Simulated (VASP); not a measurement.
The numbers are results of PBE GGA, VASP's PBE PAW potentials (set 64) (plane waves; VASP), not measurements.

Input for VASP

### INCAR
```
SYSTEM = Se
PREC = Accurate
ENCUT = 400
EDIFF = 1E-6
NELM = 100
ALGO = Normal
LREAL = .FALSE.
LASPH = .TRUE.
ISMEAR = 0
SIGMA = 0.05
GGA = PE
LMAXMIX = 4
LWAVE = .FALSE.
LCHARG = .FALSE.
ISIF = 2
AMIX = 0.05
BMIX = 0.0001
IMIX = 1
```

KPOINTS:
```
Automatic mesh
0
Gamma
6 6 5
0 0 0
```

File POSCAR:
```
Se
4.950
  0.4414141414  -0.7645517172   0.0000000000
  0.4414141414   0.7645517172   0.0000000000
  0.0000000000   0.0000000000   1.0000000000
Se
3
Cartesian
  0.0993181818   0.1720241364   0.6666670000
  0.6841919192   0.0000000000   0.0000000000
  0.0993181818  -0.1720241364   0.3333330000
```

POTCAR, in this order: Se (PBE.64 set). Program: vasp_std.

The run wrote:

OSZICAR:
```
       N       E                     dE             d eps       ncg     rms          rms(c)
DAV:   1     0.762490228416E+02    0.76249E+02   -0.62694E+03   702   0.926E+02
DAV:   2    -0.516020119943E+01   -0.81409E+02   -0.78102E+02   898   0.165E+02
DAV:   3    -0.104975051272E+02   -0.53373E+01   -0.53036E+01   837   0.490E+01
DAV:   4    -0.105457786176E+02   -0.48273E-01   -0.48229E-01   852   0.551E+00
DAV:   5    -0.105462334737E+02   -0.45486E-03   -0.45483E-03   842   0.504E-01    0.706E+00
DAV:   6    -0.105358903860E+02    0.10343E-01   -0.84727E-04   897   0.217E-01    0.672E+00
DAV:   7    -0.105269144835E+02    0.89759E-02   -0.92867E-04   807   0.214E-01    0.639E+00
DAV:   8    -0.105191479188E+02    0.77666E-02   -0.66962E-04   837   0.183E-01    0.607E+00
DAV:   9    -0.105124120144E+02    0.67359E-02   -0.54257E-04   767   0.165E-01    0.577E+00
DAV:  10    -0.105065643715E+02    0.58476E-02   -0.46787E-04   807   0.153E-01    0.548E+00
DAV:  11    -0.105014849387E+02    0.50794E-02   -0.39745E-04   757   0.142E-01    0.521E+00
DAV:  12    -0.104970702835E+02    0.44147E-02   -0.34223E-04   802   0.131E-01    0.495E+00
DAV:  13    -0.104932314470E+02    0.38388E-02   -0.29234E-04   757   0.122E-01    0.470E+00
DAV:  14    -0.104898917316E+02    0.33397E-02   -0.25215E-04   777   0.113E-01    0.446E+00
DAV:  15    -0.104869850153E+02    0.29067E-02   -0.21632E-04   777   0.106E-01    0.424E+00
DAV:  16    -0.104844541683E+02    0.25308E-02   -0.18695E-04   777   0.982E-02    0.403E+00
DAV:  17    -0.104822498316E+02    0.22043E-02   -0.16095E-04   747   0.916E-02    0.383E+00
DAV:  18    -0.104803293062E+02    0.19205E-02   -0.13950E-04   792   0.853E-02    0.364E+00
DAV:  19    -0.104786556139E+02    0.16737E-02   -0.12041E-04   752   0.797E-02    0.345E+00
DAV:  20    -0.104771967070E+02    0.14589E-02   -0.10463E-04   762   0.744E-02    0.328E+00
DAV:  21    -0.104759248030E+02    0.12719E-02   -0.90611E-05   762   0.695E-02    0.312E+00
DAV:  22    -0.104748157767E+02    0.11090E-02   -0.78884E-05   762   0.650E-02    0.296E+00
DAV:  23    -0.104738486770E+02    0.96710E-03   -0.68504E-05   747   0.608E-02    0.281E+00
DAV:  24    -0.104730052967E+02    0.84338E-03   -0.59798E-05   782   0.569E-02    0.267E+00
DAV:  25    -0.104722697947E+02    0.73550E-03   -0.52018E-05   737   0.534E-02    0.254E+00
DAV:  26    -0.104716283917E+02    0.64140E-03   -0.45540E-05   762   0.500E-02    0.241E+00
DAV:  27    -0.104710690895E+02    0.55930E-03   -0.39699E-05   757   0.469E-02    0.229E+00
DAV:  28    -0.104705814307E+02    0.48766E-03   -0.34804E-05   762   0.440E-02    0.217E+00
DAV:  29    -0.104701563045E+02    0.42513E-03   -0.30417E-05   737   0.414E-02    0.206E+00
DAV:  30    -0.104697857679E+02    0.37054E-03   -0.26724E-05   777   0.388E-02    0.196E+00
DAV:  31    -0.104694628893E+02    0.32288E-03   -0.23384E-05   737   0.365E-02    0.186E+00
DAV:  32    -0.104691816219E+02    0.28127E-03   -0.20589E-05   762   0.343E-02    0.177E+00
DAV:  33    -0.104689366883E+02    0.24493E-03   -0.18051E-05   752   0.323E-02    0.168E+00
DAV:  34    -0.104687234786E+02    0.21321E-03   -0.15911E-05   762   0.304E-02    0.159E+00
DAV:  35    -0.104685379683E+02    0.18551E-03   -0.13978E-05   737   0.286E-02    0.151E+00
DAV:  36    -0.104683766418E+02    0.16133E-03   -0.12340E-05   772   0.269E-02    0.144E+00
DAV:  37    -0.104682364268E+02    0.14022E-03   -0.10854E-05   742   0.254E-02    0.137E+00
DAV:  38    -0.104681146387E+02    0.12179E-03   -0.95957E-06   757   0.239E-02    0.130E+00
DAV:  39    -0.104680089320E+02    0.10571E-03   -0.84540E-06   737   0.225E-02    0.123E+00
DAV:  40    -0.104679172556E+02    0.91676E-04   -0.74791E-06   737   0.212E-02    0.117E+00
DAV:  41    -0.104678378179E+02    0.79438E-04   -0.66029E-06   727   0.200E-02    0.111E+00
DAV:  42    -0.104677690519E+02    0.68766E-04   -0.58419E-06   712   0.189E-02    0.105E+00
DAV:  43    -0.104677095887E+02    0.59463E-04   -0.51691E-06   717   0.178E-02    0.100E+00
DAV:  44    -0.104676582308E+02    0.51358E-04   -0.45746E-06   707   0.168E-02    0.951E-01
DAV:  45    -0.104676139324E+02    0.44298E-04   -0.40549E-06   707   0.159E-02    0.903E-01
DAV:  46    -0.104675757793E+02    0.38153E-04   -0.35928E-06   712   0.150E-02    0.858E-01
DAV:  47    -0.104675429701E+02    0.32809E-04   -0.31615E-06   675   0.142E-02    0.814E-01
DAV:  48    -0.104675147925E+02    0.28178E-04   -0.27217E-06   496   0.136E-02    0.773E-01
DAV:  49    -0.104674906560E+02    0.24136E-04   -0.29810E-06   582   0.142E-02    0.734E-01
DAV:  50    -0.104674700278E+02    0.20628E-04   -0.22572E-06   464   0.125E-02    0.697E-01
DAV:  51    -0.104674524402E+02    0.17588E-04   -0.22911E-06   414   0.128E-02    0.662E-01
DAV:  52    -0.104674375109E+02    0.14929E-04   -0.18300E-06   396   0.115E-02    0.628E-01
DAV:  53    -0.104674248685E+02    0.12642E-04   -0.16257E-06   376   0.108E-02    0.597E-01
DAV:  54    -0.104674142008E+02    0.10668E-04   -0.14118E-06   366   0.101E-02    0.567E-01
DAV:  55    -0.104674052374E+02    0.89634E-05   -0.12834E-06   366   0.972E-03    0.538E-01
DAV:  56    -0.104673977441E+02    0.74933E-05   -0.11390E-06   351   0.922E-03    0.511E-01
DAV:  57    -0.104673915170E+02    0.62271E-05   -0.10421E-06   356   0.885E-03    0.485E-01
DAV:  58    -0.104673863793E+02    0.51377E-05   -0.92947E-07   351   0.842E-03    0.460E-01
DAV:  59    -0.104673821764E+02    0.42029E-05   -0.84681E-07   351   0.806E-03    0.437E-01
DAV:  60    -0.104673787747E+02    0.34017E-05   -0.75861E-07   351   0.767E-03    0.415E-01
DAV:  61    -0.104673760576E+02    0.27171E-05   -0.68645E-07   356   0.731E-03    0.394E-01
DAV:  62    -0.104673739242E+02    0.21334E-05   -0.61495E-07   351   0.695E-03    0.374E-01
DAV:  63    -0.104673722867E+02    0.16375E-05   -0.55498E-07   351   0.662E-03    0.355E-01
DAV:  64    -0.104673710696E+02    0.12171E-05   -0.49722E-07   351   0.629E-03    0.337E-01
DAV:  65    -0.104673702069E+02    0.86270E-06   -0.44678E-07   351   0.598E-03
   1 F= -.10467370E+02 E0= -.10467370E+02  d E =-.666342E-17
```

File OUTCAR:
```
------------------------ aborting loop because EDIFF is reached ----------------------------------------
  FORCE on cell =-STRESS in cart. coord.  units (eV):
  Direction    XX          YY          ZZ          XY          YZ          ZX
  --------------------------------------------------------------------------------------
  Total        1.2126271      1.2126271      2.1683402      0.0000000      0.0000000      0.0000000
  in kB       23.7322638     23.7322636     42.4364747      0.0000000      0.0000000      0.0000000
  external PRESSURE =      29.9670007 kB  Pullay stress =       0.0000000 kB
  volume of cell :       81.87
      direct lattice vectors                 reciprocal lattice vectors
     2.185000000 -3.784531000  0.000000000     0.228832952 -0.132116767  0.000000000
     2.185000000  3.784531000  0.000000000     0.228832952  0.132116767  0.000000000
     0.000000000  0.000000000  4.950000000     0.000000000  0.000000000  0.202020202
 POSITION                                       TOTAL-FORCE (eV/Angst)
 -----------------------------------------------------------------------------------
      0.49163      0.85152      3.30000         0.230215      0.398744     -0.000000
      3.38675      0.00000      0.00000        -0.460429      0.000000      0.000000
      0.49163     -0.85152      1.65000         0.230215     -0.398744      0.000000
 -----------------------------------------------------------------------------------
    total drift:                               -0.000207     -0.000440      0.000007
  FREE ENERGIE OF THE ION-ELECTRON SYSTEM (eV)
  ---------------------------------------------------
  free  energy   TOTEN  =       -10.4673702069 eV

  energy  without entropy=      -10.4673702069  energy(sigma->0) =      -10.46737021
```
(Selected blocks of OUTCAR.)

The compound is Se in the trig structure. The cell was not relaxed at this level. The run is one of a series of settings (AMIX = 0.05, BMIX = 0.0001, IMIX = 1 against the base run), some of them coarse on purpose.
